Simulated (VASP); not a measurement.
Input of a VASP 6.6.1 run:

The input INCAR:

```
PREC = Accurate
ENCUT = 500
EDIFF = 1E-6
ISMEAR = 0
SIGMA = 0.005
LREAL = Auto
LASPH = True
NELM = 60
ALGO = Fast
ISIF = 2
LWAVE = False
LCHARG = True
GGA = PE
IVDW = 2
LELF = True
```

Contents of KPOINTS:

```
Automatic mesh
0
Gamma
  6 6 4
```

POSCAR

```
KClO2
1.0
    3.3095348491     -3.4362156089      0.0000000000
    3.3095348491      3.4362156089      0.0000000000
    0.0000000000      0.0000000000      7.9450165282
K Cl O
2 2 4
Cartesian
    0.0000000000      0.0000000000      3.9725082641
    0.0000000000      0.0000000000      0.0000000000
    3.3095348491      0.2157256159      5.9587623962
    3.3095348491     -0.2157256159      1.9862541320
    4.6750489278     -1.2047371925      1.9862541320
    1.9440207704      1.2047371925      5.9587623962
    4.6750489278      1.2047371925      5.9587623962
    1.9440207704     -1.2047371925      1.9862541320
```

Potentials or basis: VASP PAW PBE potentials, release 64 (K_pv, Cl, O).

The run is started by

```sh
$ cat potpaw_PBE.64/K_pv/POTCAR potpaw_PBE.64/Cl/POTCAR potpaw_PBE.64/O/POTCAR > POTCAR
$ mpirun -np 1 vasp_std > vasp.out
```

Task: Estimate the Hirshfeld charges.

Result: K +0.26; Cl +0.33; O -0.30 e.

Task: What does it give for the dispersion energy per atom?

Result: -0.399 eV.

Task: What does it give for the pressure?

Result: -9.1 GPa.

Forces in eV/Å, atoms in the order of the input:
```
K    0.000  0.000  0.000
K    0.000  0.000  0.000
Cl   0.000  2.381  0.000
Cl   0.000 -2.381  0.000
O   -1.443  1.220  0.000
O    1.443 -1.220  0.000
O   -1.443 -1.220  0.000
O    1.443  1.220  0.000
```

The VASP run behind this (8 atoms in its input) took 1.7 min of wall time on one MPI rank of Intel Xeon 6975P-C (Granite Rapids). The host was shared with other jobs, which can slow a run.
